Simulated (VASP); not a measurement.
Calculation: PBE GGA, VASP's PBE PAW potentials (set 64) (plane waves; VASP 6.6.1).

A VASP calculation is set up with these files.

File KPOINTS:
```
Automatic
0
Gamma
  10 10 10
0 0 0
```

INCAR:
```
SYSTEM = Li(CuP)2
PREC = Accurate; ENCUT = 520; LREAL = .FALSE.
LASPH = .TRUE.
EDIFF = 1E-6; NELM = 100; ALGO = Conjugate
LMAXMIX = 4
ISMEAR = 1; SIGMA = 0.1
GGA = PE
ISIF = 2
LWAVE = .FALSE.; LCHARG = .FALSE.
```

**POSCAR**
```
Li(CuP)2
1.0
 -1.9254100000   1.9254100000   4.7325900000
  1.9254100000  -1.9254100000   4.7325900000
  1.9254100000   1.9254100000  -4.7325900000
Li Cu P
1 2 2
Cart
  0.0000000000   0.0000000000   0.0000000000
  0.0000000000   1.9254100000   2.3662950000
  1.9254100000   0.0000000000   2.3662950000
 -0.0000000000   0.0000000000   5.7989371788
 -0.0000000000   0.0000000000   3.6662428212
```

POTCAR, in this order: Li_sv Cu P (PBE.64 set). Program: vasp_std.

What VASP printed:

### OUTCAR
```
 ion  position               nearest neighbor table
   1  0.000  0.000  0.000-
   2  0.750  0.250  0.500-   5 2.32   4 2.32   5 2.32   4 2.32   3 2.72   3 2.72   3 2.72   3 2.72
  LATTYP: Found a body centered tetragonal cell.
 ALAT       =     3.8508200000
 C/A-ratio  =     2.4579647971
 Subroutine PRICEL returns:
 Original cell was already a primitive cell.
 Subroutine GETGRP returns: Found 16 space group operations
The static configuration has the point symmetry D_4h.
The dynamic configuration has the point symmetry D_4h.
 Subroutine INISYM returns: Found 16 space group operations
 Subroutine IBZKPT returns following result:
 Found    102 irreducible k-points:

 Following reciprocal coordinates:
            Coordinates               Weight
  0.000000  0.000000  0.000000      1.000000
  0.100000  0.000000 -0.000000      8.000000
  0.200000  0.000000 -0.000000      8.000000
  0.300000  0.000000  0.000000      8.000000
  0.400000  0.000000  0.000000      8.000000
  0.500000  0.000000  0.000000      4.000000
  0.100000  0.100000 -0.000000      8.000000
  0.200000  0.100000  0.000000     16.000000
  0.300000  0.100000  0.000000     16.000000
  0.400000  0.100000  0.000000     16.000000
  0.500000  0.100000  0.000000     16.000000
 -0.400000  0.100000  0.000000     16.000000
 -0.300000  0.100000 -0.000000     16.000000
 -0.200000  0.100000  0.000000     16.000000
 -0.100000  0.100000  0.000000      4.000000
  0.200000  0.200000 -0.000000      8.000000
  0.300000  0.200000  0.000000     16.000000
  0.400000  0.200000  0.000000     16.000000
  0.500000  0.200000  0.000000     16.000000
 -0.400000  0.200000 -0.000000     16.000000
 -0.300000  0.200000 -0.000000     16.000000
 -0.200000  0.200000  0.000000      4.000000
  0.300000  0.300000  0.000000      8.000000
...
```

File OSZICAR:
```
       N       E                     dE             d eps       ncg     rms           ort
DAV:   1     0.240312374791E+03    0.24031E+03   -0.16057E+04  2142   0.221E+03
DAV:   2    -0.319996013620E+01   -0.24351E+03   -0.23785E+03  2142   0.384E+02
DAV:   3    -0.242894796340E+02   -0.21090E+02   -0.20547E+02  2142   0.132E+02
DAV:   4    -0.256150706371E+02   -0.13256E+01   -0.13173E+01  2142   0.298E+01
DAV:   5    -0.256431337237E+02   -0.28063E-01   -0.28033E-01  2142   0.398E+00
SDA:   6     0.295775981020E+01    0.28601E+02   -0.28033E-01  2142   0.473E+03   0.000E+00
SDA:   7    -0.161602694453E+02   -0.19118E+02   -0.30831E+02  2142   0.482E+02  -0.145E+03
CGA:   8    -0.200583233026E+02   -0.38981E+01   -0.37718E+01  2142   0.550E+01   0.816E+00
CGA:   9    -0.214488210342E+02   -0.13905E+01   -0.13561E+01  2142   0.127E+01   0.388E+00
CGA:  10    -0.216052296456E+02   -0.15641E+00   -0.15967E+00  2142   0.586E+00  -0.264E-02
CGA:  11    -0.217244682512E+02   -0.11924E+00   -0.11943E+00  2142   0.135E+00  -0.432E-02
CGA:  12    -0.217626032464E+02   -0.38135E-01   -0.38018E-01  2142   0.307E-01   0.998E-03
CGA:  13    -0.217678386019E+02   -0.52354E-02   -0.52349E-02  2142   0.240E-01   0.427E-05
CGA:  14    -0.217729480243E+02   -0.51094E-02   -0.51091E-02  2142   0.605E-02   0.969E-05
CGA:  15    -0.217749824160E+02   -0.20344E-02   -0.20338E-02  2142   0.289E-02   0.443E-05
CGA:  16    -0.217755741550E+02   -0.59174E-03   -0.59174E-03  2142   0.305E-02   0.836E-07
CGA:  17    -0.217763372122E+02   -0.76306E-03   -0.76307E-03  2142   0.956E-03   0.565E-06
CGA:  18    -0.217766109533E+02   -0.27374E-03   -0.27379E-03  2142   0.411E-03  -0.553E-06
CGA:  19    -0.217767013819E+02   -0.90429E-04   -0.90426E-04  2142   0.410E-03   0.821E-06
CGA:  20    -0.217767944158E+02   -0.93034E-04   -0.93035E-04  2142   0.145E-03   0.441E-07
CGA:  21    -0.217768411987E+02   -0.46783E-04   -0.46595E-04  2142   0.815E-04   0.180E-05
CGA:  22    -0.217768603545E+02   -0.19156E-04   -0.19153E-04  2142   0.927E-04   0.480E-06
CGA:  23    -0.217768856892E+02   -0.25335E-04   -0.25272E-04  2142   0.314E-04   0.147E-05
CGA:  24    -0.217768959812E+02   -0.10292E-04   -0.10267E-04  2142   0.177E-04   0.284E-06
CGA:  25    -0.217768990474E+02   -0.30662E-05   -0.30867E-05  2142   0.108E-04   0.306E-06
CGA:  26    -0.217769029035E+02   -0.38561E-05   -0.38316E-05  2142   0.431E-05   0.216E-06
CGA:  27    -0.217769044525E+02   -0.15489E-05   -0.15379E-05  2142   0.447E-05   0.110E-06
CGA:  28    -0.217769053728E+02   -0.92037E-06   -0.91590E-06  2142   0.274E-05  -0.945E-07
CGA:  29    -0.217769067440E+02   -0.13712E-05   -0.14091E-05  2142   0.257E-05  -0.142E-06
CGA:  30    -0.217769074004E+02   -0.65642E-06   -0.65618E-06  2142   0.255E-05  -0.140E-06
   1 F= -.21776907E+02 E0= -.21777030E+02  d E =0.368365E-03
```

**OUTCAR**
```
------------------------ aborting loop because EDIFF is reached ----------------------------------------
  FORCE on cell =-STRESS in cart. coord.  units (eV):
  Direction    XX          YY          ZZ          XY          YZ          ZX
  --------------------------------------------------------------------------------------
  Total        1.3614077      1.3614077      1.3732788      0.0000000      0.0000000     -0.0000000
  in kB       31.0808912     31.0808912     31.3519085      0.0000000      0.0000000     -0.0000000
  external PRESSURE =      31.1712303 kB  Pullay stress =       0.0000000 kB
  volume of cell :       70.18
      direct lattice vectors                 reciprocal lattice vectors
    -1.925410000  1.925410000  4.732590000     0.000000000  0.259684950  0.105650394
     1.925410000 -1.925410000  4.732590000     0.259684950  0.000000000  0.105650394
     1.925410000  1.925410000 -4.732590000     0.259684950  0.259684950  0.000000000
 POSITION                                       TOTAL-FORCE (eV/Angst)
 -----------------------------------------------------------------------------------
      0.00000      0.00000      0.00000        -0.000000     -0.000000      0.000000
      0.00000      1.92541      2.36630        -0.000000     -0.000000      0.000000
      1.92541      0.00000      2.36630        -0.000000     -0.000000     -0.000000
      0.00000      0.00000      5.79894         0.000000      0.000000     -0.045536
      0.00000      0.00000      3.66624        -0.000000     -0.000000      0.045536
 -----------------------------------------------------------------------------------
    total drift:                               -0.000000     -0.000000      0.000000
  FREE ENERGIE OF THE ION-ELECTRON SYSTEM (eV)
  ---------------------------------------------------
  free  energy   TOTEN  =       -21.7769074004 eV

  energy  without entropy=      -21.7772757652  energy(sigma->0) =      -21.77703019
```
(Selected blocks of OUTCAR.)

The structure comes from a computed database's Cu2LiP2 entry (I4/mmm); how it stands against other phases isn't given here. The cell was not relaxed at this level. The run is one of a series of settings (ALGO = Conjugate against the base run), some of them coarse on purpose. The electron count is odd and the run is not spin-polarised, which forces a metal.
